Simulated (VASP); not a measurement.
Computed with PBE GGA, VASP's PBE PAW potentials (set 64) (plane waves; VASP 6.6.1).

A VASP calculation is set up with these files.

**KPOINTS**
```
Automatic mesh
0
Gamma
1 1 1
0 0 0
```

INCAR:
```
ENCUT  =  400   # plane-wave cut-off (eV)
LREAL  =  Auto   # projection in real space or not
NELMIN  =  4
LWAVE  =  T
PREC  =  Normal
EDIFFG  =  -0.03
IBRION  =  2   # conjugate gradients
SIGMA  =  0.05
NELECT  =  254.0
GGA  =  PE
LCHARG  =  F
ISYM  =  0
LMAXMIX  =  4
ALGO  =  Fast   # Davidson, then RMM-DIIS
ISIF  =  2   # forces and stress, cell fixed
EDIFF  =  1E-5
NELM  =  100   # most electronic steps
SYSTEM  =  Ga32As31Sb
NSW  =  60   # most ionic steps
LASPH  =  T   # aspherical one-centre terms
ISMEAR  =  0   # Gaussian
```

POSCAR:
```
Ga32As31Sb
1
   11.5222104216     0.0000000000     0.0000000000
    0.0000000000    11.5222104216    -0.0000000000
   -0.0000000000    -0.0000000000    11.5222104216
Ga As Sb
32 31 1
Direct
  0.5000000000   0.0000000000   0.0000000000
  0.7500000000   0.2500000000   0.0000000000
  0.7500000000   0.0000000000   0.2500000000
  0.0000000000   0.0000000000   0.0000000000
  0.2500000000   0.2500000000   0.0000000000
  0.5000000000   0.5000000000   0.0000000000
  0.7500000000   0.7500000000   0.0000000000
  0.2500000000   0.0000000000   0.2500000000
  0.4978500000   0.2461890000   0.2537800000
  0.7490360000   0.4989270000   0.2513410000
  0.5000000000   0.0000000000   0.5000000000
  0.7523860000   0.2483360000   0.5042320000
  0.7500000000   0.0000000000   0.7500000000
  0.0000000000   0.5000000000   0.0000000000
  0.2500000000   0.7500000000   0.0000000000
  0.0000000000   0.2500000000   0.2500000000
  0.2500000000   0.5000000000   0.2500000000
  0.5000000000   0.7500000000   0.2500000000
  0.0000000000   0.0000000000   0.5000000000
  0.2500000000   0.2500000000   0.5000000000
  0.4995300000   0.4975620000   0.5034130000
  0.7500000000   0.7500000000   0.5000000000
  0.2500000000   0.0000000000   0.7500000000
  0.5000000000   0.2500000000   0.7500000000
  0.7500000000   0.5000000000   0.7500000000
  0.0000000000   0.7500000000   0.2500000000
  0.0000000000   0.5000000000   0.5000000000
  0.2500000000   0.7500000000   0.5000000000
  0.0000000000   0.2500000000   0.7500000000
  0.2500000000   0.5000000000   0.7500000000
  0.5000000000   0.7500000000   0.7500000000
  0.0000000000   0.7500000000   0.7500000000
  0.6250000000   0.1250000000   0.1250000000
  0.8750000000   0.3750000000   0.1250000000
  0.8750000000   0.1250000000   0.3750000000
  0.1250000000   0.1250000000   0.1250000000
  0.3750000000   0.3750000000   0.1250000000
  0.6250000000   0.6250000000   0.1250000000
  0.8750000000   0.8750000000   0.1250000000
  0.3750000000   0.1250000000   0.3750000000
  0.8750000000   0.6250000000   0.3750000000
  0.6250000000   0.1250000000   0.6250000000
  0.8750000000   0.3750000000   0.6250000000
  0.8750000000   0.1250000000   0.8750000000
  0.1250000000   0.6250000000   0.1250000000
  0.3750000000   0.8750000000   0.1250000000
  0.1250000000   0.3750000000   0.3750000000
  0.3750000000   0.6250000000   0.3750000000
  0.6250000000   0.8750000000   0.3750000000
  0.1250000000   0.1250000000   0.6250000000
  0.3750000000   0.3750000000   0.6250000000
  0.6250000000   0.6250000000   0.6250000000
  0.8750000000   0.8750000000   0.6250000000
  0.3750000000   0.1250000000   0.8750000000
  0.6250000000   0.3750000000   0.8750000000
  0.8750000000   0.6250000000   0.8750000000
  0.1250000000   0.8750000000   0.3750000000
  0.1250000000   0.6250000000   0.6250000000
  0.3750000000   0.8750000000   0.6250000000
  0.1250000000   0.3750000000   0.8750000000
  0.3750000000   0.6250000000   0.8750000000
  0.6250000000   0.8750000000   0.8750000000
  0.1250000000   0.8750000000   0.8750000000
  0.6254130000   0.3791350000   0.3785160000
```

POTCAR, in this order: Ga As Sb (PBE.64 set). Program: vasp_gam.

The resulting files:

### OUTCAR
```
 ion  position               nearest neighbor table
   1  0.500  0.000  0.000-  33 2.49  46 2.49  54 2.49  62 2.49
   2  0.750  0.250  0.000-  33 2.49  34 2.49  44 2.49  55 2.49
   3  0.750  0.000  0.250-  33 2.49  35 2.49  39 2.49  49 2.49
   4  0.000  0.000  0.000-  36 2.49  39 2.49  44 2.49  63 2.49
   5  0.250  0.250  0.000-  36 2.49  37 2.49  54 2.49  60 2.49
   6  0.500  0.500  0.000-  37 2.49  38 2.49  55 2.49  61 2.49
   7  0.750  0.750  0.000-  38 2.49  39 2.49  56 2.49  62 2.49
   8  0.250  0.000  0.250-  36 2.49  40 2.49  46 2.49  57 2.49
   9  0.498  0.246  0.254-  40 2.43  33 2.51  37 2.53  64 2.56
  10  0.749  0.499  0.251-  64 2.47  41 2.50  34 2.50  38 2.50
  11  0.500  0.000  0.500-  40 2.49  42 2.49  49 2.49  59 2.49
  12  0.752  0.248  0.504-  43 2.46  42 2.47  35 2.50  64 2.55
  13  0.750  0.000  0.750-  42 2.49  44 2.49  53 2.49  62 2.49
  14  0.000  0.500  0.000-  34 2.49  45 2.49  56 2.49  60 2.49
  15  0.250  0.750  0.000-  45 2.49  46 2.49  61 2.49  63 2.49
  16  0.000  0.250  0.250-  34 2.49  35 2.49  36 2.49  47 2.49
  17  0.250  0.500  0.250-  37 2.49  45 2.49  47 2.49  48 2.49
  18  0.500  0.750  0.250-  38 2.49  46 2.49  48 2.49  49 2.49
  19  0.000  0.000  0.500-  35 2.49  50 2.49  53 2.49  57 2.49
  20  0.250  0.250  0.500-  40 2.49  47 2.49  50 2.49  51 2.49
  21  0.500  0.498  0.503-  51 2.45  64 2.46  52 2.49  48 2.53
  22  0.750  0.750  0.500-  41 2.49  49 2.49  52 2.49  53 2.49
  23  0.250  0.000  0.750-  50 2.49  54 2.49  59 2.49  63 2.49
  24  0.500  0.250  0.750-  42 2.49  51 2.49  54 2.49  55 2.49
  25  0.750  0.500  0.750-  43 2.49  52 2.49  55 2.49  56 2.49
  26  0.000  0.750  0.250-  39 2.49  41 2.49  45 2.49  57 2.49
  27  0.000  0.500  0.500-  41 2.49  43 2.49  47 2.49  58 2.49
  28  0.250  0.750  0.500-  48 2.49  57 2.49  58 2.49  59 2.49
  29  0.000  0.250  0.750-  43 2.49  44 2.49  50 2.49  60 2.49
  30  0.250  0.500  0.750-  51 2.49  58 2.49  60 2.49  61 2.49
  31  0.500  0.750  0.750-  52 2.49  59 2.49  61 2.49  62 2.49
  32  0.000  0.750  0.750-  53 2.49  56 2.49  58 2.49  63 2.49
  33  0.625  0.125  0.125-   1 2.49   2 2.49   3 2.49   9 2.51
  34  0.875  0.375  0.125-   2 2.49  14 2.49  16 2.49  10 2.50
  35  0.875  0.125  0.375-   3 2.49  16 2.49  19 2.49  12 2.50
  36  0.125  0.125  0.125-   4 2.49   5 2.49   8 2.49  16 2.49
  37  0.375  0.375  0.125-   5 2.49   6 2.49  17 2.49   9 2.53
  38  0.625  0.625  0.125-   6 2.49   7 2.49  18 2.49  10 2.50
  39  0.875  0.875  0.125-   3 2.49   4 2.49   7 2.49  26 2.49
  40  0.375  0.125  0.375-   9 2.43   8 2.49  11 2.49  20 2.49
  41  0.875  0.625  0.375-  22 2.49  26 2.49  27 2.49  10 2.50
  42  0.625  0.125  0.625-  12 2.47  11 2.49  13 2.49  24 2.49
  43  0.875  0.375  0.625-  12 2.46  25 2.49  27 2.49  29 2.49
  44  0.875  0.125  0.875-   2 2.49   4 2.49  13 2.49  29 2.49
  45  0.125  0.625  0.125-  14 2.49  15 2.49  17 2.49  26 2.49
  46  0.375  0.875  0.125-   1 2.49   8 2.49  15 2.49  18 2.49
  47  0.125  0.375  0.375-  16 2.49  17 2.49  20 2.49  27 2.49
  48  0.375  0.625  0.375-  17 2.49  18 2.49  28 2.49  21 2.53
  49  0.625  0.875  0.375-   3 2.49  11 2.49  18 2.49  22 2.49
  50  0.125  0.125  0.625-  19 2.49  20 2.49  23 2.49  29 2.49
  51  0.375  0.375  0.625-  21 2.45  20 2.49  24 2.49  30 2.49
  52  0.625  0.625  0.625-  21 2.49  22 2.49  25 2.49  31 2.49
  53  0.875  0.875  0.625-  13 2.49  19 2.49  22 2.49  32 2.49
  54  0.375  0.125  0.875-   1 2.49   5 2.49  23 2.49  24 2.49
  55  0.625  0.375  0.875-   2 2.49   6 2.49  24 2.49  25 2.49
  56  0.875  0.625  0.875-   7 2.49  14 2.49  25 2.49  32 2.49
  57  0.125  0.875  0.375-   8 2.49  19 2.49  26 2.49  28 2.49
  58  0.125  0.625  0.625-  27 2.49  28 2.49  30 2.49  32 2.49
  59  0.375  0.875  0.625-  11 2.49  23 2.49  28 2.49  31 2.49
  60  0.125  0.375  0.875-   5 2.49  14 2.49  29 2.49  30 2.49
  61  0.375  0.625  0.875-   6 2.49  15 2.49  30 2.49  31 2.49
  62  0.625  0.875  0.875-   1 2.49   7 2.49  13 2.49  31 2.49
  63  0.125  0.875  0.875-   4 2.49  15 2.49  23 2.49  32 2.49
  64  0.625  0.379  0.379-  21 2.46  10 2.47  12 2.55   9 2.56
 Subroutine IBZKPT returns following result:
 Found      1 irreducible k-points:

 Following reciprocal coordinates:
            Coordinates               Weight
  0.000000  0.000000  0.000000      1.000000
   k-points           NKPTS =      1   k-points in BZ     NKDIM =      1   number of bands    NBANDS=    160
   number of dos      NEDOS =    301   number of ions     NIONS =     64
   total plane-waves  NPLWV = 175616
   dimension x,y,z NGX =    56 NGY =   56 NGZ =   56
...
```

File OSZICAR:
```
...
DAV:   5    -0.267301208311E+03   -0.17634E+00   -0.17558E+00   400   0.217E+00    0.206E+01
RMM:   6    -0.263298849299E+03    0.40024E+01   -0.60337E+00   320   0.345E+00    0.121E+01
RMM:   7    -0.262615006686E+03    0.68384E+00   -0.95076E+00   320   0.419E+00    0.260E+00
RMM:   8    -0.262536825942E+03    0.78181E-01   -0.15928E+00   320   0.220E+00    0.861E-01
RMM:   9    -0.262502780270E+03    0.34046E-01   -0.11124E-01   323   0.637E-01    0.319E-01
RMM:  10    -0.262510105945E+03   -0.73257E-02   -0.69562E-02   323   0.377E-01    0.275E-01
RMM:  11    -0.262507200058E+03    0.29059E-02   -0.13578E-02   320   0.211E-01    0.374E-02
RMM:  12    -0.262507340805E+03   -0.14075E-03   -0.21474E-03   320   0.799E-02    0.336E-02
RMM:  13    -0.262507469864E+03   -0.12906E-03   -0.60183E-04   326   0.419E-02    0.409E-02
RMM:  14    -0.262507389933E+03    0.79930E-04   -0.13599E-04   321   0.215E-02    0.157E-02
RMM:  15    -0.262507382291E+03    0.76427E-05   -0.10354E-04   317   0.142E-02    0.286E-03
RMM:  16    -0.262507381738E+03    0.55243E-06   -0.12178E-05   192   0.676E-03
   1 F= -.26250738E+03 E0= -.26247053E+03  d E =-.262507E+03
       N       E                     dE             d eps       ncg     rms          rms(c)
DAV:   1    -0.262744370327E+03   -0.23699E+00   -0.34388E+00   344   0.331E+00    0.108E+00
RMM:   2    -0.262761227018E+03   -0.16857E-01   -0.24187E-01   320   0.781E-01    0.341E-01
RMM:   3    -0.262763872523E+03   -0.26455E-02   -0.36243E-02   333   0.314E-01    0.145E-01
RMM:   4    -0.262764301516E+03   -0.42899E-03   -0.61734E-03   338   0.124E-01    0.955E-02
RMM:   5    -0.262764397308E+03   -0.95792E-04   -0.12090E-03   324   0.614E-02    0.199E-02
RMM:   6    -0.262764413763E+03   -0.16455E-04   -0.23544E-04   331   0.278E-02    0.142E-02
RMM:   7    -0.262764420254E+03   -0.64907E-05   -0.81569E-05   276   0.152E-02
   2 F= -.26276442E+03 E0= -.26272699E+03  d E =-.257039E+00
       N       E                     dE             d eps       ncg     rms          rms(c)
DAV:   1    -0.262785898893E+03   -0.21485E-01   -0.74209E-01   352   0.151E+00    0.465E-01
RMM:   2    -0.262789308087E+03   -0.34092E-02   -0.47770E-02   320   0.348E-01    0.146E-01
RMM:   3    -0.262789883422E+03   -0.57533E-03   -0.72711E-03   333   0.139E-01    0.647E-02
RMM:   4    -0.262789975259E+03   -0.91837E-04   -0.12400E-03   336   0.547E-02    0.411E-02
RMM:   5    -0.262789993641E+03   -0.18382E-04   -0.20023E-04   313   0.263E-02    0.890E-03
RMM:   6    -0.262789997532E+03   -0.38910E-05   -0.46435E-05   247   0.123E-02
   3 F= -.26279000E+03 E0= -.26275224E+03  d E =-.282616E+00
       N       E                     dE             d eps       ncg     rms          rms(c)
DAV:   1    -0.262820489136E+03   -0.30495E-01   -0.87402E-01   336   0.171E+00    0.397E-01
RMM:   2    -0.262825276440E+03   -0.47873E-02   -0.57331E-02   320   0.418E-01    0.118E-01
RMM:   3    -0.262826143082E+03   -0.86664E-03   -0.89612E-03   326   0.169E-01    0.683E-02
RMM:   4    -0.262826174944E+03   -0.31862E-04   -0.11781E-03   324   0.666E-02    0.352E-02
RMM:   5    -0.262826196837E+03   -0.21892E-04   -0.33089E-04   325   0.340E-02    0.111E-02
RMM:   6    -0.262826202647E+03   -0.58103E-05   -0.86841E-05   275   0.157E-02
   4 F= -.26282620E+03 E0= -.26278836E+03  d E =-.362051E-01
       N       E                     dE             d eps       ncg     rms          rms(c)
DAV:   1    -0.262831027006E+03   -0.48302E-02   -0.44547E-01   352   0.122E+00    0.276E-01
RMM:   2    -0.262833479937E+03   -0.24529E-02   -0.29195E-02   320   0.297E-01    0.827E-02
RMM:   3    -0.262833925973E+03   -0.44604E-03   -0.45641E-03   327   0.121E-01    0.476E-02
RMM:   4    -0.262833946010E+03   -0.20037E-04   -0.63222E-04   323   0.479E-02    0.247E-02
RMM:   5    -0.262833957915E+03   -0.11905E-04   -0.16519E-04   322   0.239E-02    0.872E-03
RMM:   6    -0.262833960882E+03   -0.29676E-05   -0.37293E-05   228   0.108E-02
   5 F= -.26283396E+03 E0= -.26279607E+03  d E =-.439634E-01
       N       E                     dE             d eps       ncg     rms          rms(c)
DAV:   1    -0.262839395146E+03   -0.54372E-02   -0.13182E-01   352   0.689E-01    0.138E-01
RMM:   2    -0.262840082048E+03   -0.68690E-03   -0.94997E-03   320   0.177E-01    0.483E-02
RMM:   3    -0.262840223636E+03   -0.14159E-03   -0.16073E-03   340   0.728E-02    0.302E-02
RMM:   4    -0.262840218930E+03    0.47056E-05   -0.19186E-04   321   0.274E-02    0.116E-02
RMM:   5    -0.262840224112E+03   -0.51817E-05   -0.54897E-05   263   0.137E-02
   6 F= -.26284022E+03 E0= -.26280233E+03  d E =-.626323E-02
       N       E                     dE             d eps       ncg     rms          rms(c)
DAV:   1    -0.262841603634E+03   -0.13847E-02   -0.79288E-02   344   0.534E-01    0.108E-01
RMM:   2    -0.262842038671E+03   -0.43504E-03   -0.58647E-03   320   0.139E-01    0.379E-02
RMM:   3    -0.262842126503E+03   -0.87832E-04   -0.97888E-04   339   0.571E-02    0.242E-02
RMM:   4    -0.262842123874E+03    0.26296E-05   -0.11921E-04   319   0.217E-02    0.929E-03
RMM:   5    -0.262842127314E+03   -0.34407E-05   -0.34653E-05   223   0.110E-02
   7 F= -.26284213E+03 E0= -.26280422E+03  d E =-.816643E-02
       N       E                     dE             d eps       ncg     rms          rms(c)
DAV:   1    -0.262842176247E+03   -0.52374E-04   -0.54517E-03   368   0.140E-01    0.288E-02
RMM:   2    -0.262842209801E+03   -0.33553E-04   -0.43055E-04   320   0.377E-02    0.103E-02
RMM:   3    -0.262842216275E+03   -0.64738E-05   -0.69837E-05   266   0.155E-02    0.671E-03
RMM:   4    -0.262842216255E+03    0.19982E-07   -0.92460E-06   190   0.599E-03
   8 F= -.26284222E+03 E0= -.26280431E+03  d E =-.825537E-02
       N       E                     dE             d eps       ncg     rms          rms(c)
DAV:   1    -0.262843580427E+03   -0.13642E-02   -0.72489E-02   336   0.503E-01    0.962E-02
RMM:   2    -0.262843971642E+03   -0.39121E-03   -0.47868E-03   320   0.126E-01    0.317E-02
RMM:   3    -0.262844050329E+03   -0.78687E-04   -0.80534E-04   340   0.514E-02    0.210E-02
RMM:   4    -0.262844048051E+03    0.22782E-05   -0.93823E-05   303   0.194E-02
   9 F= -.26284405E+03 E0= -.26280609E+03  d E =-.183180E-02
       N       E                     dE             d eps       ncg     rms          rms(c)
DAV:   1    -0.262844240876E+03   -0.19055E-03   -0.15955E-02   360   0.237E-01    0.455E-02
RMM:   2    -0.262844327788E+03   -0.86913E-04   -0.10747E-03   320   0.598E-02    0.158E-02
RMM:   3    -0.262844348424E+03   -0.20635E-04   -0.19823E-04   331   0.251E-02    0.108E-02
RMM:   4    -0.262844348561E+03   -0.13782E-06   -0.22619E-05   211   0.948E-03
  10 F= -.26284435E+03 E0= -.26280637E+03  d E =-.213231E-02
       N       E                     dE             d eps       ncg     rms          rms(c)
DAV:   1    -0.262844355134E+03   -0.67102E-05   -0.19587E-03   376   0.830E-02    0.161E-02
RMM:   2    -0.262844365498E+03   -0.10364E-04   -0.13276E-04   317   0.210E-02    0.565E-03
RMM:   3    -0.262844368049E+03   -0.25510E-05   -0.23737E-05   197   0.894E-03    0.354E-03
RMM:   4    -0.262844368328E+03   -0.27883E-06   -0.35536E-06   156   0.353E-03
  11 F= -.26284437E+03 E0= -.26280639E+03  d E =-.215207E-02
       N       E                     dE             d eps       ncg     rms          rms(c)
DAV:   1    -0.262844756741E+03   -0.38869E-03   -0.19769E-02   336   0.267E-01    0.515E-02
RMM:   2    -0.262844852397E+03   -0.95657E-04   -0.12925E-03   320   0.665E-02    0.181E-02
RMM:   3    -0.262844872395E+03   -0.19998E-04   -0.21817E-04   340   0.273E-02    0.113E-02
RMM:   4    -0.262844872179E+03    0.21569E-06   -0.26930E-05   212   0.104E-02
  12 F= -.26284487E+03 E0= -.26280690E+03  d E =-.503852E-03
```

### OUTCAR
```
------------------------ aborting loop because EDIFF is reached ----------------------------------------
  FORCE on cell =-STRESS in cart. coord.  units (eV):
  Direction    XX          YY          ZZ          XY          YZ          ZX
  --------------------------------------------------------------------------------------
  Total       -9.6064912     -9.6267133     -9.5904329      0.9301874      0.0414799     -0.4665227
  in kB      -10.0616213    -10.0828014    -10.0448021      0.9742572      0.0434451     -0.4886253
  external PRESSURE =     -10.0630749 kB  Pullay stress =       0.0000000 kB
  volume of cell :     1529.70
      direct lattice vectors                 reciprocal lattice vectors
    11.522210422  0.000000000  0.000000000     0.086788903  0.000000000  0.000000000
     0.000000000 11.522210422  0.000000000     0.000000000  0.086788903  0.000000000
     0.000000000  0.000000000 11.522210422     0.000000000  0.000000000  0.086788903
  FREE ENERGIE OF THE ION-ELECTRON SYSTEM (eV)
  ---------------------------------------------------
  free  energy   TOTEN  =      -262.8448721794 eV

  energy  without entropy=     -262.7689277363  energy(sigma->0) =     -262.80689996

 reached required accuracy - stopping structural energy minimisation
```
(Selected blocks of OUTCAR.)

**CONTCAR**
```
Ga32As31Sb
   1.00000000000000
    11.5222104216000005    0.0000000000000000    0.0000000000000000
     0.0000000000000000   11.5222104216000005    0.0000000000000000
     0.0000000000000000    0.0000000000000000   11.5222104216000005
  Ga              As              Sb
    32    31     1
Direct
     0.4998002488405403    0.9989714054330070    0.9995046437766457
     0.7498122446047490    0.2500316747942693    0.9998168844005739
     0.7499114337910257    0.9993886164918535    0.2501837792178918
     0.9999207133743074    0.0000111885178425    0.0002313207894384
     0.2492622719247963    0.2497129101273265    0.9995194907536619
     0.5000732655809188    0.4996364104003669    0.9998900580698409
     0.7502634949467225    0.7508902844420856    0.9993054902850955
     0.2488616598443204    0.9987041022719052    0.2497244973942243
     0.4937221007202923    0.2434013912948624    0.2449558110577249
     0.7558549450808879    0.5058317408007290    0.2444870730145190
     0.5000840256770068    0.9990328413479056    0.5002410921453281
     0.7568348203072665    0.2435416694080097    0.5074027093159700
     0.7504006481802108    0.9986985424609723    0.7514031546999717
     0.0009218314538633    0.5001298158717257    0.9994178657096542
     0.2501182455150222    0.7497980927579713    0.0002635729751843
     0.0005119261640371    0.2500530904830963    0.2501933840075563
     0.2496636208262757    0.4997890402479251    0.2501992792437148
     0.5001385102583542    0.7502509698916520    0.2503629940884999
     0.0009522085740207    0.9987985967256761    0.5004310915780550
     0.2489527411213062    0.2498601120453863    0.5001524959007585
     0.4933368626785954    0.5060635272303444    0.5076473817308542
     0.7499563525355745    0.7504969562917192    0.4999598673419311
     0.2501112111592010    0.9999533383090483    0.7501432553462629
     0.5000464015319807    0.2497922418995969    0.7510562243851776
     0.7499660493091684    0.5000132257093775    0.7510972893867693
     0.0010290663065040    0.7508684441102448    0.2498926431412938
     0.0007478308973819    0.5000408749222218    0.4999253278784275
     0.2490647047653009    0.7508481706598239    0.5003589955461848
     0.0012421519768028    0.2495428829321719    0.7516345310525213
     0.2486685577311454    0.5003737348239414    0.7515246503395318
     0.4996715911990893    0.7510433374795946    0.7515651805383599
     0.9999373646785609    0.7498810264672936    0.7500468473738615
     0.6250394596166040    0.1234660764445702    0.1234607011241918
     0.8766086459163978    0.3749069284184667    0.1232700055127216
     0.8767602654758077    0.1232894307474553    0.3748528479682626
     0.1249471761224050    0.1249424537447325    0.1248071785690942
     0.3736250065818485    0.3750170158304858    0.1236487747813710
     0.6248364837045841    0.6266873612274405    0.1232482240962524
     0.8751410782600262    0.8750645779646367    0.1248450862511237
     0.3727497903758051    0.1227464212395297    0.3753568227945840
     0.8767617827106507    0.6268383838001604    0.3750175160264381
     0.6248115626994434    0.1229773889012604    0.6270186708099612
     0.8773458030172762    0.3754996514806202    0.6272834486149788
     0.8750054141611265    0.1249340332628431    0.8751001148157127
     0.1251084943404893    0.6251187203721695    0.1248628572305359
     0.3749157929331314    0.8748630048436211    0.1248887624168878
     0.1249874931808919    0.3750867971590256    0.3748253626572930
     0.3733579014819960    0.6265606716526049    0.3749352365321499
     0.6250170736931780    0.8749955097442903    0.3748785973464995
     0.1248381239235407    0.1248128073265634    0.6251651176372850
     0.3725420454306674    0.3745557510888888    0.6274011302649142
     0.6252314964546773    0.6271605238638974    0.6270849000177821
     0.8750632434366669    0.8749571577805669    0.6250219496711159
     0.3748491891495050    0.1248098988055183    0.8751288311372304
     0.6249708337671334    0.3750113289944209    0.8750352218154733
     0.8751948685699683    0.6252392825957379    0.8750472321776629
     0.1249675820210904    0.8749546934630643    0.3748685067610371
     0.1249821212153757    0.6252302727414946    0.6250120136897011
     0.3748643589856850    0.8749067644333229    0.6251616261630845
     0.1250405780468837    0.3750106416654798    0.8753318780959654
     0.3749075350866615    0.6250470780934310    0.8751505675410783
     0.6250015417277004    0.8750737890676096    0.8752003838146372
     0.1249936451442654    0.8750144465068329    0.8749349194047801
     0.6249095112132864    0.3749198800893164    0.3758986317747071
```

The cell is charged, with a uniform compensating background. The supercell is sampled at Γ alone, which is coarse: total energies, pressure and levels can be off, energies of defects by several tenths of an eV.

The cell is a supercell with a defect, built from GaAs (zinc blende): Sb_As, charge +2. Sb has as many valence electrons as the As it replaces, so the two missing electrons leave holes at the top of the valence band, shared by three nearly degenerate levels, and not in a deep level of the defect. This is no true +2 state of Sb_As. The run is not spin-polarised, so no state with unpaired spins was tried.
